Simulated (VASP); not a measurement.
## A VASP 6.6.1 single-point calculation on CaTiO₃

INCAR

```
GGA = PE
MAXMIX = 5
ENCUT = 520
SIGMA = 0.02
LCHARG = .FALSE.
IBRION = -1
NELM = 64
NBANDS = 28
LWAVE = .FALSE.
LREAL = .FALSE.
EDIFF = 1E-7
PREC = Accurate
LASPH = .TRUE.
NSW = 0
ISMEAR = -1
ISIF = 2
```

KPOINTS

```
KPOINTS created by Atomic Simulation Environment
0
Gamma
6 6 6
0 0 0
```

POSCAR

```
Ca Ti O
 1.0000000000000000
     3.8520182937086798   -0.0000000000000000   -0.0000000000000000
    -0.0000000000000000    3.8520182937086798   -0.0000000000000000
    -0.0000000000000000   -0.0000000000000000    3.8520182937086798
 Ca  Ti  O
   1   1   3
Cartesian
  0.0000000000000000 -0.0000000000000000 -0.0000000000000000
  1.9260091468543399  1.9260091468543399  1.9260091468543399
  1.9260091468543399  1.9260091468543399 -0.0000000000000000
  1.9260091468543399 -0.0000000000000000  1.9260091468543399
 -0.0000000000000000  1.9260091468543399  1.9260091468543399
```

The recommended PBE PAW datasets give the neutral cell 40 valence electrons.

Command

```
mpirun -np 1 vasp_std
```

Predict the outcome of this run.

It converged. Results: gap between bands v and c on the k mesh 1.91 eV; least direct gap on the k mesh 2.35 eV; pressure 4.8 GPa. Band v is the last that the valence electrons fill when counted band by band, and c is the next.

OSZICAR

```
N       E                     dE             d eps       ncg     rms          rms(c)
DAV:   1     0.483420375310E+03    0.48342E+03   -0.20997E+04  1120   0.161E+03
DAV:   2     0.771834211418E+01   -0.47570E+03   -0.45786E+03  1248   0.468E+02
DAV:   3    -0.471890477609E+02   -0.54907E+02   -0.54008E+02  1640   0.150E+02
DAV:   4    -0.498162522923E+02   -0.26272E+01   -0.26229E+01  1600   0.304E+01
DAV:   5    -0.498913660909E+02   -0.75114E-01   -0.75091E-01  1584   0.474E+00    0.251E+01
DAV:   6    -0.399831857847E+02    0.99082E+01   -0.54803E+01  1420   0.676E+01    0.804E+00
DAV:   7    -0.401061311952E+02   -0.12295E+00   -0.74368E+00  1476   0.198E+01    0.661E+00
DAV:   8    -0.400738770314E+02    0.32254E-01   -0.76185E-01  1484   0.746E+00    0.203E+00
DAV:   9    -0.400903841095E+02   -0.16507E-01   -0.16239E-01  1460   0.272E+00    0.919E-01
DAV:  10    -0.400832189500E+02    0.71652E-02   -0.66315E-02  1512   0.194E+00    0.326E-01
DAV:  11    -0.400825132872E+02    0.70566E-03   -0.14186E-02  1568   0.841E-01    0.146E-01
DAV:  12    -0.400821879914E+02    0.32530E-03   -0.23353E-03  1432   0.446E-01    0.892E-02
DAV:  13    -0.400822067935E+02   -0.18802E-04   -0.95111E-05  1484   0.726E-02    0.493E-02
DAV:  14    -0.400822155466E+02   -0.87531E-05   -0.49549E-05  1412   0.511E-02    0.724E-03
DAV:  15    -0.400822154331E+02    0.11348E-06   -0.89711E-06  1396   0.197E-02    0.409E-03
DAV:  16    -0.400822154978E+02   -0.64696E-07   -0.10088E-06  1476   0.691E-03    0.137E-03
DAV:  17    -0.400822155129E+02   -0.15085E-07   -0.17903E-07  1024   0.422E-03
   1 F= -.40082216E+02 E0= -.40082216E+02  d E =-.102387E-10
```

Standard output (part)

```
POSCAR found type information on POSCAR CaTiO
 POSCAR found :  3 types and       5 ions
 LDA part: xc-table for (Slater+PW92), standard interpolation
 POSCAR, INCAR and KPOINTS ok, starting setup
 WAVECAR not read
 entering main loop
```

On sound settings PBE gives a gap of 1.91 eV on its mesh and a pressure of 4.8 GPa for the intended cell.

Time and hardware: the VASP run behind this (5 atoms in its input) needed 36 s of wall time on one MPI rank of Intel Xeon Platinum 8488C. The host was shared, so the time is rough.
